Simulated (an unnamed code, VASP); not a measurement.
# H2O: VASP beside the unnamed code

One calculation is typed for both programs; each brings its own data sets and cutoff. How far apart do they land? The cell is taken from a series of runs on this material, whose earlier steps may have relaxed, scaled, displaced or heated it; both programs get it as it stands.

Calculated with the unnamed code; plane waves, with VASP 6.6.1 beside it; single point at r2SCAN with rVV10.

### 1. Starting point

The cell holds 3 atoms: 1 O and 2 H. Cell: a = 10.000 Å, b = 12.500 Å, c = 12.000 Å, α = 90.0°, β = 90.0°, γ = 90.0°. Vacuum lies along a, b and c.

### 2. VASP: single point, r2SCAN with rVV10

A single point gives forces, pressure and levels at one fixed geometry, so differences don't come from the geometry; what else differs is listed under the comparison.

Lines of VASP's logs that name or quote its potential files are left out.

INCAR reads:

```
SYSTEM = H2O
PREC = Accurate
ENCUT = 670
EDIFF = 1E-06
NELM = 100
ISMEAR = 0
SIGMA = 0.01
LREAL = .FALSE.
ALGO = Normal
METAGGA = R2SCAN
LUSE_VDW = .TRUE.
IVDW_NL = 2
BPARAM = 11.95
CPARAM = 0.0093
LASPH = .TRUE.
NBANDS = 10
LORBIT = 11
LWAVE = .FALSE.
LCHARG = .FALSE.
NCORE = 2
ISIF = 2
```

POSCAR reads:

```
H2O
1.0
   10.0000000000      0.0000000000      0.0000000000
    0.0000000000     12.5000000000      0.0000000000
    0.0000000000      0.0000000000     12.0000000000
O H
1 2
Direct
    0.4999999969      0.4999999987      0.5249125506
    0.5000000016      0.5613905335      0.4751208095
    0.5000000016      0.4386094678      0.4751208099
```

KPOINTS reads:

```
Automatic mesh
0
Gamma
1 1 1
0 0 0
```

PAW data sets: O_GW and H_GW (PBE family, release 64).

Started as:

```
$ mpirun -np 2 vasp_gam
```

Numbers of over 12 decimals in the logs are rounded to 6 here.

Log:

```text
[banner, memory and clock lines left out]
running    2 mpi-ranks, on    1 nodes
 distrk:  each k-point on    2 cores,    1 groups
 distr:  one band on    2 cores,    1 groups

 POSCAR found type information on POSCAR O H
 POSCAR found :  2 types and       3 ions
|                                                                             |
|               ----> ADVICE to this user running VASP <----                  |
|                                                                             |
|     You have switched on vdW-DFT.                                           |
|     This routine was written and supplied by Jiri Klimes. We recommend      |
|     that you carefully read and cite the following publications:            |
|       J. Klimes, D.R. Bowler, A. Michelides                                 |
|          J. Phys.: Cond Matt. 22 022201 (2010)                              |
|       J. Klimes, D.R. Bowler, A. Michelides                                 |
|          Phys. Rev. B. 83, 195131 (2011)                                    |
|     and references therein.                                                 |
|                                                                             |

|                                                                             |
|               ----> ADVICE to this user running VASP <----                  |
|                                                                             |
|     You enforced a specific xc type in the INCAR file but a different       |
|     [... a line on the potential file left out ...]
|     I HOPE YOU KNOW WHAT YOU ARE DOING!                                     |
|                                                                             |

 LDA part: xc-table for (None), standard interpolation
 POSCAR, INCAR and KPOINTS ok, starting setup
 FFT: planning ... GRIDC
 FFT: planning ... GRID_SOFT
 FFT: planning ... GRID
 WAVECAR not read
 entering main loop
       N       E                     dE             d eps       ncg     rms          rms(c)
Total rVV10 correction in eV:      0.3431294     8.0000078
DAV:   1     0.809094615320E+02    0.80909E+02   -0.19241E+03    28   0.449E+02
DAV:   2     0.225210157320E+02   -0.58388E+02   -0.58219E+02    36   0.779E+01
DAV:   3    -0.165897784575E+02   -0.39111E+02   -0.39098E+02    32   0.803E+01
DAV:   4    -0.195974347416E+02   -0.30077E+01   -0.30068E+01    22   0.305E+01
DAV:   5    -0.196655595438E+02   -0.68125E-01   -0.68123E-01    40   0.101E+01    0.721E+00
Total rVV10 correction in eV:      0.3448209     8.0070142
DAV:   6    -0.151782025364E+02    0.44874E+01   -0.53434E+00    28   0.156E+01    0.304E+00
Total rVV10 correction in eV:      0.3457545     8.0144450
DAV:   7    -0.150266234228E+02    0.15158E+00   -0.42586E-01    30   0.605E+00    0.196E+00
Total rVV10 correction in eV:      0.3467883     8.0260207
DAV:   8    -0.150141822118E+02    0.12441E-01   -0.11417E-01    28   0.558E+00    0.531E-01
Total rVV10 correction in eV:      0.3469640     8.0268826
DAV:   9    -0.150081097493E+02    0.60725E-02   -0.81709E-02    30   0.292E+00    0.253E-01
Total rVV10 correction in eV:      0.3469665     8.0270921
DAV:  10    -0.150198424658E+02   -0.11733E-01   -0.16232E-02    20   0.170E+00    0.951E-02
Total rVV10 correction in eV:      0.3469497     8.0249902
DAV:  11    -0.150207339286E+02   -0.89146E-03   -0.25592E-03    20   0.445E-01    0.717E-02
Total rVV10 correction in eV:      0.3468262     8.0163460
DAV:  12    -0.150278388956E+02   -0.71050E-02   -0.95090E-03    20   0.840E-01    0.786E-02
Total rVV10 correction in eV:      0.3467264     8.0133588
DAV:  13    -0.150287129814E+02   -0.87409E-03   -0.12245E-03    20   0.426E-01    0.468E-02
Total rVV10 correction in eV:      0.3465536     8.0073284
DAV:  14    -0.150301962745E+02   -0.14833E-02   -0.19060E-03    20   0.505E-01    0.498E-02
Total rVV10 correction in eV:      0.3464829     8.0047303
DAV:  15    -0.150307487386E+02   -0.55246E-03   -0.29672E-04    20   0.222E-01    0.298E-02
Total rVV10 correction in eV:      0.3464286     8.0027538
DAV:  16    -0.150311037293E+02   -0.35499E-03   -0.22177E-04    20   0.177E-01    0.608E-03
Total rVV10 correction in eV:      0.3463898     8.0014250
DAV:  17    -0.150313027494E+02   -0.19902E-03   -0.56672E-05    20   0.763E-02    0.181E-02
Total rVV10 correction in eV:      0.3463693     8.0009268
DAV:  18    -0.150313677706E+02   -0.65021E-04   -0.40447E-05    32   0.702E-02    0.172E-03
Total rVV10 correction in eV:      0.3463476     8.0003714
DAV:  19    -0.150314326685E+02   -0.64898E-04   -0.11169E-05    20   0.366E-02    0.361E-03
Total rVV10 correction in eV:      0.3463436     8.0002370
DAV:  20    -0.150314499499E+02   -0.17281E-04   -0.13575E-06    22   0.125E-02    0.257E-03
Total rVV10 correction in eV:      0.3463388     8.0000772
DAV:  21    -0.150314655689E+02   -0.15619E-04   -0.12692E-06    20   0.145E-02    0.291E-04
Total rVV10 correction in eV:      0.3463380     8.0000448
DAV:  22    -0.150314688581E+02   -0.32892E-05   -0.22636E-07    20   0.609E-03    0.355E-04
Total rVV10 correction in eV:      0.3463375     8.0000150
DAV:  23    -0.150314717256E+02   -0.28676E-05   -0.14772E-07    20   0.553E-03    0.341E-04
Total rVV10 correction in eV:      0.3463375     8.0000081
DAV:  24    -0.150314724575E+02   -0.73188E-06   -0.96364E-08    20   0.418E-03
Total rVV10 correction in eV:      0.3463373     8.0000032
   1 F= -.15031472E+02 E0= -.15031472E+02  d E =-.234174E-23
```

From OUTCAR (step 2):

```text
ion  position               nearest neighbor table
   1  0.500  0.500  0.525-   3 0.97   2 0.97
   2  0.500  0.561  0.475-   1 0.97
   3  0.500  0.439  0.475-   1 0.97

  LATTYP: Found a simple orthorhombic cell.
 ALAT       =    10.0000000000
 B/A-ratio  =     1.2000000000
 C/A-ratio  =     1.2500000000

 Subroutine GETGRP returns: Found  4 space group operations
 (whereof  4 operations were pure point group operations)

The static configuration has the point symmetry C_2v.

 Found      1 irreducible k-points:

   k-points           NKPTS =      1   k-points in BZ     NKDIM =      1   number of bands    NBANDS=     10

   dimension x,y,z NGX =    84 NGY =  108 NGZ =  108
   dimension x,y,z NGXF=   168 NGYF=  216 NGZF=  216

   ENCUT  =  670.0 eV  49.24 Ry    7.02 a.u.  21.11 26.38 25.33*2*pi/ulx,y,z

   NELECT =       8.0000    total number of electrons

 k-points in reciprocal lattice and weights: Automatic mesh
   0.00000000  0.00000000  0.00000000       1.000

 average (electrostatic) potential at core
       1 -84.1286       2 -44.2419       3 -44.2419

 E-fermi :  -7.4149

 k-point     1 :       0.0000    0.0000    0.0000
  band No.  band energies     occupation
      1     -26.5021      2.00000
      2     -13.3701      2.00000
      3      -9.5925      2.00000
      4      -7.4851      2.00000
      5      -0.3455      0.00000
      6       0.5156      0.00000
      7       0.8613      0.00000
      8       1.0315      0.00000
      9       1.1078      0.00000
    ...

  Total       -0.0655510     -0.7105948     -0.4854508      0.0000000      0.0000000      0.0000000
  in kB       -0.0700162     -0.7589993     -0.5185189      0.0000000      0.0000000      0.0000000
  external PRESSURE =      -0.4491781 kB  Pullay stress =       0.0000000 kB

  energy-cutoff  :      670.00
  volume of cell :     1500.00
      direct lattice vectors                 reciprocal lattice vectors
    10.000000000  0.000000000  0.000000000     0.100000000  0.000000000  0.000000000
     0.000000000 12.500000000  0.000000000     0.000000000  0.080000000  0.000000000
     0.000000000  0.000000000 12.000000000     0.000000000  0.000000000  0.083333333

 POSITION                                       TOTAL-FORCE (eV/Angst)
 -----------------------------------------------------------------------------------
      5.00000      6.25000      6.29895         0.000000      0.000000     -0.687419
      5.00000      7.01738      5.70145         0.000000     -0.424025      0.343709
      5.00000      5.48262      5.70145         0.000000      0.424025      0.343709
 -----------------------------------------------------------------------------------
    total drift:                                0.000042      0.000022     -0.001213

  FREE ENERGIE OF THE ION-ELECTRON SYSTEM (eV)
  ---------------------------------------------------
  free  energy   TOTEN  =       -15.0314724575 eV

  energy  without entropy=      -15.0314724575  energy(sigma->0) =      -15.03147246

 total charge
# of ion       s       p       d       tot
------------------------------------------
    1        1.536   3.565   0.000   5.101
    2        0.631   0.113   0.004   0.748
    3        0.631   0.113   0.004   0.748
--------------------------------------------------
tot          2.798   3.792   0.008   6.598
```

The run ends at a pressure of -0.04 GPa, with forces up to 0.69 eV/Å.

### 3. The unnamed code: single point, r2SCAN with rVV10

The unnamed code runs on its default PAW (the set named soft_2) files.

The same cell, functional, mesh and smearing now go to the unnamed code, which takes its cutoff from its data sets.

input.yaml reads:

```yaml
crystal:
  lattice:
    - [10.0, 0.0, 0.0]
    - [0.0, 12.5, 0.0]
    - [0.0, 0.0, 12.0]
  atoms:
    - { symbol: O, position: [0.4999999969, 0.4999999987, 0.5249125506] }
    - { symbol: H, position: [0.5000000016, 0.5613905335, 0.4751208095] }
    - { symbol: H, position: [0.5000000016, 0.4386094678, 0.4751208099] }
hamiltonian:
  xc: r2scan
  pseudopotentials: { kind: paw }
  dispersion: rvv10
kpoints:
  mp_grid: { grid: [1, 1, 1] }
scf:
  occupations: { method: gaussian, width: 0.01 }
  n_extra_bands: 4
output:
  forces: true
  eigenvalues: true
  write_density: true
  write_potential: true
  elf: true
  volumetric_format: npy
```

Started as:

```
$ dft run input.yaml --threads 2 --pin off --max-ram 4608MiB --backend cpu --events-out ev --progress --plain --runs-dir out
```

Log:

```text
scf.n_extra_bands = 4 over 4 filled bands (N_el = 8.0): the run solves 8 bands
Engine: dft, aarch64-unknown-linux-gnu
Pseudopotentials: kind: paw
Pseudopotential: O, paw, valence charge 6, recommended cutoff 500 eV (meta_gga), O.paw
Pseudopotential: H, paw, valence charge 1, recommended cutoff 500 eV (meta_gga), H.paw
Functional definition: r2SCAN+rVV10
  parameter k0 = 0.174
  parameter k1 = 0.065
  parameter a1 = 4.9479
  exchange = r2scan_x(k0 = k0, k1 = k1, a1 = a1)
  correlation = r2scan_c + rvv10(11.95, 0.0093)
Crystal: 3 atoms, lattice volume = 1500.000 Å³
Basis set: ecut = 500 eV, 38131 PW (Γ), exchange–correlation on 360×432×400 points (64 copies of the dense FFT grid, shifted against one another)
Bands: 8, of which v1, the nominal top of the filled ones, is band 4 counted from 1 (3 counted from 0)
Symmetry: 4 space group operations
Space group: Pmm2 (ITA 25), of the structure as read, at distance tolerance 1.1e-4 Å
k-points: 1
Non-local potential: O, projectors of the file, l = 0: 2, l = 1: 2, l = 2: 1
Non-local potential: H, projectors of the file, l = 0: 2, l = 1: 1
PAW form: soft (Blöchl's): semilocal exchange-correlation on the pseudo side does not see the compensation charge
rVV10 density: all electrons in the spheres
PAW frozen core: O, regenerated for the run's functional (the file was generated under x = pbe(κ = 0.804, μ = 0.219515), c = pbe(β = 0.066725))
PAW one-centre angular grid: O, 302 points (default); XC on 160 Gauss nodes
PAW one-centre angular grid: H, 302 points (default); XC on 160 Gauss nodes
Initial density: superposition of atomic densities (neutral atoms: chi_scale 0, normalization atom), corrected by the library's trained network
Initial wavefunctions: pseudopotential atomic-orbital guess
Functional: x = r2scan, c = r2scan + rvv10(b = 11.95, C = 0.0093); τ floored in thin density (d = 2e-4 eV/Å³)
SCF iter   1: F=—  HF=-599.993795 eV  |F-HF|=—  |Δ(HF+E_count)|=         —  Δρ=1.01e-3  dr2=2.35e-2  dr2_τ=1.54e-1  ethr=1.77e-3  ⟨swp⟩=7.0  Hψ=86  notcnv=0
preconditioner: auto → Resta (q_TF=auto, 1.140 Å⁻¹)  ε∞=1.0  [insulator: Δε(μ)=7.145 eV  Ē_g=10.745 eV  σ=0.010 eV  W_gap=1.00  n_scr=34 (ndim 8)  ℏωp=2.3 eV  f_vac=0.931  D(μ)=0.00/eV (n_scr^D=0)  ε∞_Penn≈1.0  vacuum switching on, ρ_ref=8.4e-3 e/Å³]
SCF iter   2: F=—  HF=-599.923649 eV  |F-HF|=—  |Δ(HF+E_count)|=   7.01e-2  Δρ=9.21e-4  dr2=5.83e-3  dr2_τ=1.46e-3  ethr=2.93e-4  ⟨swp⟩=4.0  Hψ=29  notcnv=0
SCF iter   3: F=—  HF=-599.923148 eV  |F-HF|=—  |Δ(HF+E_count)|=   5.01e-4  Δρ=2.89e-4  dr2=6.38e-4  dr2_τ=6.19e-5  ethr=7.29e-5  ⟨swp⟩=3.0  Hψ=16  notcnv=0
SCF iter   4: F=—  HF=-599.923655 eV  |F-HF|=—  |Δ(HF+E_count)|=   5.07e-4  Δρ=7.26e-5  dr2=6.46e-5  dr2_τ=8.31e-6  ethr=7.97e-6  ⟨swp⟩=5.0  Hψ=26  notcnv=0
SCF iter   5: F=—  HF=-599.923687 eV  |F-HF|=—  |Δ(HF+E_count)|=   3.15e-5  Δρ=1.22e-5  dr2=1.30e-6  dr2_τ=1.15e-7  ethr=8.08e-7  ⟨swp⟩=5.0  Hψ=21  notcnv=0
SCF iter   6: F=—  HF=-599.923699 eV  |F-HF|=—  |Δ(HF+E_count)|=   1.23e-5  Δρ=4.00e-6  dr2=1.11e-7  dr2_τ=1.47e-8  ethr=1.62e-8  ⟨swp⟩=3.0  Hψ=18  notcnv=0
SCF iter   7: F=-599.923699 eV  HF=-599.923699 eV  |F-HF|=2.99e-10  |Δ(HF+E_count)|=   1.99e-7  Δρ=3.47e-7  dr2=8.36e-10  dr2_τ=7.32e-11  ethr=1.25e-9  ⟨swp⟩=14.0  Hψ=74  notcnv=0
SCF 1 converged in 7 iterations: F = -599.923699 eV  dr2 = 8.36e-10
  greatest PAW one-centre occupation: 0.874 electrons in one spin orbital (limit 2), on the O atom at site 0 (counted from 0), in its partial waves of l = 0
WARN: The output density's exchange-correlation potential varies sharply where the density is thin. Do not read a vacuum level from v_tot or v_xc, or from such a field of the output density. On a cell that repeats whose density bears no net charge and no dipole along the vacuum's axis use v_es (v_loc + v_h of the components); under efield.dipole_correction with no amplitude use v_es + v_field, which holds any externa [...]
SCF converged after 7 iterations
Free energy (F): -599.923699 eV
Harris-Foulkes:  -599.923699 eV  (|F-HF|=2.99e-10)
Internal energy: -599.923699 eV  (E = F + TS)
E sigma→0 (E₀):  -599.923699 eV
Fermi energy:    -3.889356 eV
--- Per-component energies (eV) ---
  E_band       = -113.645240
  E_kinetic    = 202.990131
  E_local      = -1147.250564  (includes V_loc(G=0)·N_el)
  E_nonlocal   = 51.082067
  E_hartree    = 469.753450
  E_xc         = -89.602459
  E_vxc        = -130.942631  (∫ρ·V_xc dr)
  E_paw        = -161.522562  (= ΣΔE_a)
  E_vpaw       = -38.948616  (= ΣTr[D̂ρ^β])
  E_aug_tail   = 0.000234  (compensation charges beyond the density's cutoff)
  E_vtau       = 9.916807  (kinetic-family band-sum trace: ∫τ·v_τ [+ j·A + Jᵃ·Aᵃ] dr)
  E_ewald      = 74.657945
  E_core_change = -0.031941  (= ΣΔE_core)
  E_smearing   = -0.000000  (= −TS)
  E_closure    = 0.000000  (closes the sum)
  Σ components = -599.923699   (vs F -599.923699, Δ=0.00e0)
--- Forces (eV/Å), atoms counted from 1 ---
  atom   1  O      0.00000000     0.00000000    -0.70080518
  atom   2  H      0.00000000    -0.50178723     0.35040251
  atom   3  H      0.00000000     0.50178723     0.35040251
  max |Σ_I F_I| component: 1.68e-7 eV/Å
--- Band table (eV) ---
  k-point 0: bands = ["-26.4273", "-13.3275", "-9.6041", "-7.4636", "-0.3151", "0.5548", "0.8857", "1.0510"]
```

Wall time 2.4 min (2 threads of Arm Neoverse V2, shared host); peak memory 3.6 GiB.

### 4. Side by side

Known differences besides the potentials themselves: VASP keeps PBE cores, the unnamed code makes them for the functional; the cutoff is 500 eV in the unnamed code and 670 eV in VASP. Total energies have different zeros and are not compared.

Compared:

```
              quantity  unnamed  VASP  difference
gap on the k mesh (eV)   7.149  7.140      +0.009
```

Forces (eV/Å; atoms numbered as in POSCAR):

```
atom       unnamed x, y, z          VASP x, y, z
  O1  0.000, 0.000, -0.701  0.000, 0.000, -0.687
  H2  0.000, -0.502, 0.350  0.000, -0.424, 0.344
  H3   0.000, 0.502, 0.350   0.000, 0.424, 0.344
```

The forces differ by 37 meV/Å r.m.s., which is 10.8 % of the r.m.s. force of 0.34 eV/Å (both taken over all components).

### 5. What came out

```json
{"r.m.s. force difference (single point, r2SCAN with rVV10)": "11 % of the r.m.s. force"}
```

In words: The r.m.s. force difference is 11 % of the r.m.s. force (single point, r2SCAN with rVV10), beyond the 3 % picked in this series as the mark of a large difference. What causes the difference of the single point, r2SCAN with rVV10 pair stays open here. How closely two codes agree says nothing of how well the functional describes the real material.

[Lines on the potential files, build, host, timing and source positions are cut from VASP's logs without a mark.]

[Logs are printed without paths, hosts, clocks, repeated set-up lines and the standing remarks that a program may print on its own settings, such as how far it seeks lower states.]

[Hosts, paths, dates, database ids (printed as entryN), source tags and the programs' standing remarks are cut or masked in the printed files.]
